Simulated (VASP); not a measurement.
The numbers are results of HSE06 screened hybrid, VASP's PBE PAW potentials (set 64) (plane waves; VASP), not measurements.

VASP ran on this input.

File POSCAR:
```
Ga31As32
1
   11.5222104212     0.0000000000     0.0000000000
    0.0000000000    11.5222104212     0.0000000000
    0.0000000000     0.0000000000    11.5222104212
Ga As
31 32
Direct
  0.5000881569   0.0006608048   0.0003065143
  0.7496672073   0.2499560831   0.0002317889
  0.7495340686   0.9996552469   0.2505572810
  0.9999719240   0.0000111063   0.0000058670
  0.2507396334   0.2505054995   0.0007451343
  0.4999088251   0.4998949624   0.0004299069
  0.7495569736   0.7496125635   0.0004700652
  0.2507411152   0.0009531207   0.2507653679
  0.5037854585   0.2534105393   0.2534995298
  0.7469102625   0.4964437606   0.2534578172
  0.4999660419   0.0002805821   0.4999204384
  0.7465139325   0.2534736032   0.4963965476
  0.7495173897   0.0005469903   0.7494604136
  0.0000880834   0.5000588168   0.0005033240
  0.2500697947   0.7498274880   0.0001548158
  0.0005773883   0.2505713619   0.2506290938
  0.2527097948   0.5031264458   0.2526123648
  0.4965298106   0.7469611035   0.2531200542
  0.9999099319   0.0003297012   0.5002304963
  0.2531070716   0.2530797244   0.5035450650
  0.7475876098   0.7474384486   0.5033431967
  0.2503726811   0.9997968757   0.7496248976
  0.4963793745   0.2531135757   0.7467742539
  0.7468788037   0.5036729335   0.7470059312
  0.9996635787   0.7496405570   0.2504845569
  0.0001080757   0.5000007214   0.4998550753
  0.2529749214   0.7470616902   0.4966613206
  0.9999640311   0.2500938335   0.7496599596
  0.2533443352   0.4962648944   0.7466728972
  0.5036672355   0.7468811082   0.7470404177
  0.0002381976   0.7498397589   0.7495247923
  0.6250706267   0.1252894410   0.1257158149
  0.8749230428   0.3747246695   0.1253761012
  0.8747826458   0.1252876751   0.3748086216
  0.1250098449   0.1249616383   0.1250791217
  0.3755391378   0.3751236221   0.1267228713
  0.6248848569   0.6246683450   0.1263589428
  0.8750130027   0.8750673563   0.1250222349
  0.3754439301   0.1268573741   0.3753251014
  0.6182750283   0.3820740908   0.3819675914
  0.8737392224   0.6247795899   0.3754341893
  0.6247220103   0.1264624922   0.6247373766
  0.8739500302   0.3750629214   0.6246764400
  0.8750530837   0.1248919801   0.8750515013
  0.1250471076   0.6253097567   0.1252986287
  0.3746671138   0.8752887993   0.1252003035
  0.1265187567   0.3752316574   0.3753720853
  0.3811235880   0.6191386784   0.3812451496
  0.6249241636   0.8737530657   0.3754375159
  0.1253411642   0.1251771502   0.6251570966
  0.3812718457   0.3818524359   0.6186249235
  0.6193147327   0.6189536604   0.6191699537
  0.8748573062   0.8750562739   0.6252481346
  0.3747271105   0.1252236686   0.8748529127
  0.6245070971   0.3749985990   0.8740418841
  0.8752002954   0.6254932422   0.8752341416
  0.1250718132   0.8752471074   0.3747080679
  0.1260953432   0.6248070452   0.6248095100
  0.3752334430   0.8739159899   0.6248756959
  0.1250619400   0.3746373133   0.8751750087
  0.3752310174   0.6247258109   0.8741373075
  0.6253391512   0.8752102433   0.8751513474
  0.1249418390   0.8750954054   0.8750462394
```

### INCAR
```
# general
SYSTEM  =Ga31As32
PREC    =Normal
ENCUT   =400   # plane-wave cut-off (eV)
LREAL   =Auto   # projection in real space or not
LASPH   =.TRUE.   # aspherical one-centre terms
ISYM    =0

# electronic loop
EDIFF   =1E-5
NELM    =50
NELMIN  =4
ALGO    =Normal   # blocked Davidson
LMAXMIX =4   # l cut-off of mixed one-centre charges

# smearing
ISMEAR  =0   # Gaussian
SIGMA   =0.05

# functional
GGA     =PE   # PBE
LHFCALC =.TRUE.
AEXX    =0.25
HFSCREEN=0.2
PRECFOCK=Fast

# spin
ISPIN   =2
MAGMOM  =63*0.0476
NUPDOWN =3

# ions
ISIF    =0

# output
LWAVE   =.FALSE.
LCHARG  =.FALSE.
LORBIT  =10
```

**KPOINTS**
```
Automatic mesh
0
Gamma
1 1 1
0 0 0
```

POTCAR, in this order: Ga As (PBE.64 set). Program: vasp_gam. Read from the step before: WAVECAR.

Output of the run:

### OSZICAR
```
       N       E                     dE             d eps       ncg     rms          rms(c)
DAV:   1    -0.305005759373E+03   -0.30501E+03   -0.22178E+01   636   0.125E+01    0.137E+01
DAV:   2    -0.305185272939E+03   -0.17951E+00   -0.78450E-01   690   0.125E+00    0.903E+00
DAV:   3    -0.305138312843E+03    0.46960E-01   -0.99168E-02   713   0.511E-01    0.531E+00
DAV:   4    -0.305118391427E+03    0.19921E-01   -0.47210E-02   720   0.356E-01    0.298E+00
DAV:   5    -0.305112385797E+03    0.60056E-02   -0.97933E-03   760   0.159E-01    0.171E+00
DAV:   6    -0.305109870668E+03    0.25151E-02   -0.14704E-03   714   0.660E-02    0.972E-01
DAV:   7    -0.305108983280E+03    0.88739E-03   -0.71721E-04   698   0.476E-02    0.535E-01
DAV:   8    -0.305108744830E+03    0.23845E-03   -0.29854E-04   674   0.296E-02    0.289E-01
DAV:   9    -0.305108684581E+03    0.60249E-04   -0.74634E-05   674   0.151E-02    0.158E-01
DAV:  10    -0.305108674239E+03    0.10342E-04   -0.29946E-05   433   0.926E-03    0.871E-02
DAV:  11    -0.305108677270E+03   -0.30315E-05   -0.15285E-05   386   0.667E-03
   1 F= -.30510868E+03 E0= -.30510868E+03  d E =-.105446E-12  mag=     3.0000
```

**OUTCAR**
```
------------------------ aborting loop because EDIFF is reached ----------------------------------------
  volume of cell :     1529.70
      direct lattice vectors                 reciprocal lattice vectors
    11.522210421  0.000000000  0.000000000     0.086788903  0.000000000  0.000000000
     0.000000000 11.522210421  0.000000000     0.000000000  0.086788903  0.000000000
     0.000000000  0.000000000 11.522210421     0.000000000  0.000000000  0.086788903
  FREE ENERGIE OF THE ION-ELECTRON SYSTEM (eV)
  ---------------------------------------------------
  free  energy   TOTEN  =      -305.1086772702 eV

  energy  without entropy=     -305.1086772702  energy(sigma->0) =     -305.10867727

  exchange ACFDT corr.  =         0.00000000  see jH, gK, PRB 81, 115126

 total charge

# of ion       s       p       d       tot
------------------------------------------
    1        1.095   1.171   0.131   2.398
    2        1.084   1.178   0.134   2.396
    3        1.084   1.181   0.134   2.400
    4        1.084   1.186   0.135   2.405
    5        1.084   1.180   0.134   2.398
    6        1.082   1.181   0.135   2.397
    7        1.084   1.181   0.134   2.399
    8        1.084   1.181   0.134   2.399
    9        1.089   1.172   0.132   2.393
   10        1.089   1.168   0.131   2.388
   11        1.082   1.179   0.134   2.395
   12        1.089   1.168   0.131   2.389
   13        1.084   1.180   0.134   2.399
   14        1.095   1.172   0.132   2.399
   15        1.084   1.179   0.134   2.397
   16        1.084   1.181   0.134   2.399
   17        1.089   1.169   0.131   2.389
   18        1.089   1.167   0.131   2.387
   19        1.095   1.172   0.132   2.399
   20        1.089   1.170   0.132   2.391
   21        1.089   1.171   0.132   2.391
   22        1.084   1.181   0.134   2.400
   23        1.089   1.168   0.131   2.388
   24        1.089   1.165   0.131   2.385
   25        1.084   1.180   0.134   2.398
   26        1.082   1.180   0.135   2.397
   27        1.089   1.168   0.131   2.388
   28        1.084   1.180   0.134   2.398
   29        1.089   1.167   0.131   2.387
   30        1.089   1.165   0.131   2.385
   31        1.084   1.181   0.134   2.399
   32        1.217   1.608   0.026   2.850
   33        1.217   1.606   0.026   2.848
   34        1.217   1.605   0.025   2.848
   35        1.213   1.616   0.025   2.855
   36        1.210   1.618   0.025   2.854
   37        1.210   1.616   0.025   2.852
   38        1.213   1.616   0.025   2.855
   39        1.210   1.618   0.025   2.854
   40        1.258   1.511   0.023   2.792
   41        1.210   1.617   0.025   2.853
   42        1.210   1.617   0.025   2.852
   43        1.210   1.615   0.025   2.850
   44        1.213   1.617   0.026   2.855
   45        1.217   1.608   0.026   2.850
   46        1.217   1.605   0.025   2.848
   47        1.210   1.618   0.025   2.853
   48        1.257   1.510   0.023   2.790
   49        1.210   1.617   0.025   2.852
   50        1.217   1.607   0.026   2.850
   51        1.257   1.512   0.023   2.792
   52        1.257   1.512   0.023   2.792
   53        1.217   1.607   0.026   2.850
   54        1.217   1.606   0.026   2.849
   55        1.211   1.614   0.025   2.850
   56        1.217   1.605   0.025   2.848
   57        1.217   1.605   0.025   2.847
   58        1.210   1.616   0.025   2.851
   59        1.210   1.616   0.025   2.851
   60        1.217   1.604   0.025   2.847
   61        1.211   1.614   0.025   2.850
   62        1.217   1.605   0.025   2.847
   63        1.213   1.617   0.026   2.855
--------------------------------------------------
tot         72.704  87.601   4.917 165.222

 magnetization (x)

# of ion       s       p       d       tot
------------------------------------------
    1       -0.006   0.013   0.007   0.014
    2       -0.002  -0.001   0.003  -0.000
    3       -0.002  -0.001   0.003  -0.000
    4       -0.002   0.001   0.003   0.002
    5       -0.002  -0.000   0.003  -0.000
    6       -0.001  -0.000   0.001   0.000
    7       -0.002  -0.000   0.003  -0.000
    8       -0.002  -0.000   0.003  -0.000
    9       -0.004   0.010   0.007   0.013
   10       -0.004   0.010   0.007   0.013
   11       -0.001  -0.000   0.001   0.000
   12       -0.004   0.010   0.007   0.013
   13       -0.002  -0.000   0.003  -0.000
   14       -0.006   0.013   0.007   0.014
   15       -0.002  -0.001   0.003  -0.000
   16       -0.002  -0.000   0.003  -0.000
   17       -0.004   0.010   0.007   0.013
   18       -0.004   0.010   0.007   0.013
   19       -0.006   0.013   0.007   0.014
   20       -0.004   0.010   0.007   0.013
   21       -0.004   0.010   0.007   0.013
   22       -0.002  -0.001   0.003  -0.000
...
```
(Selected blocks of OUTCAR.)

OUTCAR:
```
 val. band max:        1.8014832105   @ k =   0.0000   0.0000   0.0000

 cond. band min:       2.3798946133   @ k =   0.0000   0.0000   0.0000


 Fermi energy:         2.0668135617

 spin component 1

 k-point     1 :       0.0000    0.0000    0.0000
  band No.  band energies     occupation
      1     -11.7309      1.00000
      2     -10.8619      1.00000
      3     -10.8605      1.00000
      4     -10.8562      1.00000
      5     -10.8504      1.00000
      6     -10.8476      1.00000
      7     -10.7691      1.00000
      8     -10.2164      1.00000
      9     -10.2120      1.00000
     10     -10.2098      1.00000
     11     -10.1796      1.00000
     12     -10.1780      1.00000
     13     -10.1770      1.00000
     14     -10.1726      1.00000
     15     -10.1710      1.00000
     16     -10.1658      1.00000
     17     -10.1626      1.00000
     18     -10.1592      1.00000
     19     -10.1560      1.00000
     20     -10.0618      1.00000
     21     -10.0569      1.00000
     22     -10.0522      1.00000
     23      -9.8093      1.00000
     24      -9.3835      1.00000
     25      -9.3789      1.00000
     26      -9.3747      1.00000
     27      -9.2965      1.00000
     28      -9.2927      1.00000
     29      -9.2842      1.00000
     30      -9.2658      1.00000
     31      -9.2629      1.00000
     32      -9.2605      1.00000
     33      -5.3393      1.00000
     34      -5.3353      1.00000
     35      -5.3350      1.00000
     36      -5.1381      1.00000
     37      -5.1362      1.00000
     38      -5.1325      1.00000
     39      -5.1279      1.00000
     40      -5.1274      1.00000
     41      -5.0793      1.00000
     42      -5.0766      1.00000
     43      -5.0734      1.00000
     44      -5.0635      1.00000
     45      -4.7146      1.00000
     46      -4.1238      1.00000
     47      -4.1214      1.00000
     48      -4.1209      1.00000
     49      -4.1167      1.00000
...
```

This is a single-point run: the electronic loop converged, with the ions held fixed and not relaxed with HSE06. The total moment was held at 3 μB (high spin), so the run doesn't show whether this is the ground state. The supercell is sampled at Γ alone, which is coarse: total energies, pressure and levels can be off, energies of defects by several tenths of an eV.

The cell is a supercell with a defect, built from GaAs (zinc blende): vac_Ga. The cell's shape comes from a PBE relaxation.
